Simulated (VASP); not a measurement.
```
CELL_PARAMETERS angstrom
      3.96936     0.00000     0.00000
      0.00000     2.85580     2.86891
      0.00000    -2.85580     2.86891
ATOMIC_POSITIONS crystal
  K  0.50000 0.51228 0.51228
  Nb 0.00000 0.99781 0.99781
  O  0.00000 0.53545 0.02867
  O  0.00000 0.02867 0.53545
  O  0.50000 0.03379 0.03379
```

The numbers are results of r2SCAN meta-GGA, VASP's PBE PAW potentials (set 64) (plane waves; VASP), not measurements. Run with 520 eV cut-off, 7×7×7 Γ-centred mesh, Gaussian smearing of 0.010 eV, potentials K_sv Nb_sv O.

**Question.** Predict the energy per atom (σ→0).

**Answer.** 
```
Property                         Value
---------------------  ---------------
energy per atom (σ→0)  -12.558 eV/atom
```

Total energies compare only between runs with the same potentials, cut-off and functional.

The structure comes from a computed database's KNbO3 entry (Amm2); how it stands against other phases isn't given here. It was relaxed first.
